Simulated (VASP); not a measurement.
Computed with modified Becke-Johnson potential (mBJ), VASP's LDA PAW potentials (set 64) (plane waves; VASP).

VASP input:

File POSCAR:
```
Sn
1
    4.5715778350     0.0000000000     0.0000000000
    0.0000000000     4.6177553889     0.0000000000
    0.0000000000     0.0000000000     6.4126917003
Sn
4
Direct
  0.0000000000   0.0000000000   0.9990629163
  0.5000000000   0.0000000000   0.2509370837
  0.5000000000   0.5000000000   0.4990629163
  0.0000000000   0.5000000000   0.7509370837
```

**INCAR**
```
ISMEAR=0   # Gaussian
LWAVE=.False.
SIGMA=0.05   # width (eV)
LMIXTAU=.True.
EDIFF=1E-6
LREAL=.False.   # projection in real space or not
ALGO=Normal   # blocked Davidson
ENCUT=400
NELM=200
ISIF=0
LORBIT=11
LMAXMIX=4
SYSTEM=Sn
LASPH=.True.   # aspherical one-centre terms
LCHARG=.False.
PREC=Accurate
METAGGA=MBJ
```

File KPOINTS_OPT:
```
k-points along high-symmetry lines
15
Line-mode
Reciprocal
  0.000000   0.000000   0.000000 ! GAMMA
  0.500000   0.500000   0.000000 ! S

  0.000000   0.000000   0.000000 ! GAMMA
  0.000000   0.000000   0.500000 ! Z

  0.000000   0.000000   0.000000 ! GAMMA
  0.500000   0.000000   0.000000 ! X

  0.000000   0.000000   0.000000 ! GAMMA
  0.000000   0.500000   0.000000 ! Y

  0.000000   0.000000   0.000000 ! GAMMA
  0.500000   0.000000   0.500000 ! U

  0.000000   0.000000   0.000000 ! GAMMA
  0.000000   0.500000   0.500000 ! T

  0.500000   0.500000   0.000000 ! S
  0.500000   0.500000   0.500000 ! R

  0.000000   0.000000   0.500000 ! Z
  0.500000   0.500000   0.500000 ! R
```

### KPOINTS
```
Regular mesh
0
G
 5 5 4
```

POTCAR, in this order: Sn_d (LDA.64 set). Program: vasp_std. Read from the step before: WAVECAR.

Output

OSZICAR:
```
       N       E                     dE             d eps       ncg     rms          rms(c)
DAV:   1    -0.316814776434E+03   -0.31681E+03   -0.33558E+00  2410   0.211E+01    0.175E+00
DAV:   2    -0.317039379232E+03   -0.22460E+00   -0.16026E+00  1786   0.758E+00    0.224E+00
DAV:   3    -0.316912493964E+03    0.12689E+00   -0.98380E-02  2689   0.174E+00    0.216E+00
DAV:   4    -0.315944554857E+03    0.96794E+00   -0.87391E-01  2042   0.765E+00    0.566E-01
DAV:   5    -0.315938060406E+03    0.64945E-02   -0.65147E-01  1989   0.642E+00    0.508E-01
DAV:   6    -0.315590588637E+03    0.34747E+00   -0.15483E-01  1799   0.348E+00    0.354E-01
DAV:   7    -0.315617568058E+03   -0.26979E-01   -0.55307E-03  1795   0.641E-01    0.269E-01
DAV:   8    -0.315609994645E+03    0.75734E-02   -0.27172E-04  3037   0.864E-02    0.261E-01
DAV:   9    -0.315621371474E+03   -0.11377E-01   -0.75790E-04  2176   0.308E-01    0.209E-01
DAV:  10    -0.315584364321E+03    0.37007E-01   -0.47434E-03  2220   0.682E-01    0.916E-02
DAV:  11    -0.315593776614E+03   -0.94123E-02   -0.14318E-03  1794   0.183E-01    0.839E-02
DAV:  12    -0.315590567881E+03    0.32087E-02   -0.59274E-05  2143   0.702E-02    0.849E-02
DAV:  13    -0.315553056321E+03    0.37512E-01   -0.11371E-03  1793   0.127E-01    0.748E-02
DAV:  14    -0.315586717211E+03   -0.33661E-01   -0.13449E-03  2104   0.402E-01    0.328E-02
DAV:  15    -0.315585878383E+03    0.83883E-03   -0.88914E-05  1984   0.101E-01    0.184E-02
DAV:  16    -0.315584379463E+03    0.14989E-02   -0.41312E-05  1959   0.361E-02    0.921E-03
DAV:  17    -0.315590918647E+03   -0.65392E-02   -0.27549E-05  1592   0.191E-02    0.829E-03
DAV:  18    -0.315590866590E+03    0.52056E-04   -0.13373E-05  2278   0.322E-02    0.413E-03
DAV:  19    -0.315591644502E+03   -0.77791E-03   -0.51662E-07   989   0.648E-03    0.453E-03
DAV:  20    -0.315590973187E+03    0.67132E-03   -0.28071E-07   921   0.767E-03    0.234E-03
DAV:  21    -0.315590818639E+03    0.15455E-03   -0.14241E-07   913   0.298E-03    0.152E-03
DAV:  22    -0.315590389434E+03    0.42921E-03   -0.66050E-08   911   0.174E-03    0.678E-04
DAV:  23    -0.315590379147E+03    0.10287E-04   -0.23473E-08   909   0.912E-04    0.485E-04
DAV:  24    -0.315590213729E+03    0.16542E-03   -0.29338E-08   909   0.189E-03    0.137E-04
DAV:  25    -0.315590174740E+03    0.38989E-04   -0.84278E-09   906   0.667E-04    0.155E-04
DAV:  26    -0.315590231053E+03   -0.56313E-04   -0.46299E-09   906   0.649E-04    0.744E-05
DAV:  27    -0.315590253205E+03   -0.22152E-04   -0.17738E-09   906   0.255E-04    0.536E-05
DAV:  28    -0.315590249122E+03    0.40825E-05   -0.12243E-09   906   0.301E-04    0.279E-05
DAV:  29    -0.315590240932E+03    0.81905E-05   -0.74722E-10   906   0.166E-04    0.186E-05
DAV:  30    -0.315590242036E+03   -0.11039E-05   -0.27779E-10   906   0.105E-04    0.182E-05
DAV:  31    -0.315590240249E+03    0.17869E-05   -0.22741E-10   906   0.109E-04    0.289E-05
DAV:  32    -0.315590232698E+03    0.75505E-05   -0.12756E-10   906   0.606E-05    0.288E-05
DAV:  33    -0.315590236028E+03   -0.33293E-05   -0.97186E-11   904   0.711E-05    0.166E-05
DAV:  34    -0.315590236721E+03   -0.69336E-06   -0.35834E-11   903   0.426E-05
   1 F= -.31559024E+03 E0= -.31559002E+03  d E =-.428517E-03
       N       E                     dE             ncg
       N       E                     dE             ncg
       N       E                     dE             ncg
       N       E                     dE             ncg
       N       E                     dE             ncg
```

### OUTCAR
```
------------------------ aborting loop because EDIFF is reached ----------------------------------------
  volume of cell :      135.37
      direct lattice vectors                 reciprocal lattice vectors
     4.571577835  0.000000000  0.000000000     0.218742858  0.000000000  0.000000000
     0.000000000  4.617755389  0.000000000     0.000000000  0.216555429  0.000000000
     0.000000000  0.000000000  6.412691700     0.000000000  0.000000000  0.155940757
 POSITION                                       TOTAL-FORCE (eV/Angst)
 -----------------------------------------------------------------------------------
      0.00000      0.00000      6.40668        -0.000000      0.000000      0.042132
      2.28579      0.00000      1.60918        -0.000000     -0.000000     -0.042132
      2.28579      2.30888      3.20034         0.000000      0.000000      0.042132
      0.00000      2.30888      4.81553        -0.000000     -0.000000     -0.042132
 -----------------------------------------------------------------------------------
    total drift:                                0.000000      0.000000      0.000000
  FREE ENERGIE OF THE ION-ELECTRON SYSTEM (eV)
  ---------------------------------------------------
  free  energy   TOTEN  =      -315.5902367211 eV

  energy  without entropy=     -315.5898082038  energy(sigma->0) =     -315.59002246

     CMBJ =    1.0000

     CMBJA=   -0.0120

     CMBJB=    1.0230

     CMBJE=    0.5000

    CMBJ =    1.1983

 total charge

# of ion       s       p       d       tot
------------------------------------------
    1        1.045   1.269   9.963  12.277
    2        1.045   1.269   9.963  12.277
    3        1.045   1.269   9.963  12.277
    4        1.045   1.269   9.963  12.277
--------------------------------------------------
tot          4.180   5.077  39.852  49.109
```
(Selected blocks of OUTCAR.)

OUTCAR:
```
 val. band max:        5.8401351319   @ k =   0.0000   0.0000   0.0000

 cond. band min:       5.8928378249   @ k =   0.0000   0.0000   0.0000


 Fermi energy:         5.8665131733

 k-point     1 :       0.0000    0.0000    0.0000
  band No.  band energies     occupation
      1     -16.5414      2.00000
      2     -16.5334      2.00000
      3     -16.4941      2.00000
      4     -16.4896      2.00000
      5     -16.4825      2.00000
      6     -16.4008      2.00000
      7     -16.3935      2.00000
      8     -16.3893      2.00000
      9     -16.3857      2.00000
     10     -16.2356      2.00000
     11     -16.2351      2.00000
     12     -16.1820      2.00000
     13     -16.1743      2.00000
     14     -16.1305      2.00000
     15     -16.1207      2.00000
     16     -16.1137      2.00000
     17     -16.0952      2.00000
     18     -16.0810      2.00000
     19     -16.0556      2.00000
     20     -16.0501      2.00000
     21      -4.7700      2.00000
     22      -1.6243      2.00000
     23      -1.5968      2.00000
     24       3.2251      2.00000
     25       3.3245      2.00000
     26       5.6455      2.00000
     27       5.7493      1.99909
     28       5.8401      1.54438
     29       5.8928      0.45653
     30       6.8187      0.00000
     31       6.9565      0.00000
     32       8.0291      0.00000
     33       8.0386      0.00000

 k-point     2 :       0.2000    0.0000    0.0000
  band No.  band energies     occupation
      1     -16.5570      2.00000
      2     -16.5332      2.00000
      3     -16.5010      2.00000
      4     -16.4983      2.00000
      5     -16.4871      2.00000
      6     -16.3865      2.00000
      7     -16.3831      2.00000
      8     -16.3680      2.00000
      9     -16.3337      2.00000
     10     -16.2467      2.00000
     11     -16.2306      2.00000
     12     -16.2299      2.00000
     13     -16.1821      2.00000
     14     -16.1514      2.00000
     15     -16.1449      2.00000
...
```

mBJ is a potential without an energy functional, so only the levels count. Unless said otherwise, spin-orbit coupling is left out, though it shifts the bands of the heavy elements here.

The compound is Sn in the diamond structure, grey tin, stable below 13 °C. This cell is a strained (001) film: a is held 1 % shorter than b, and c/a is 1.40, below the √2 of the cubic crystal, so the cell is squeezed along c relative to the plane. The band edges printed are those of the k-mesh; along Γ–X the highest valence band reaches 5.851 eV at the first point off Γ, 0.04 eV below the conduction edge. That separation holds for the sampled points only: the path is too coarse to exclude a band crossing close to Γ, so it does not establish a gap.
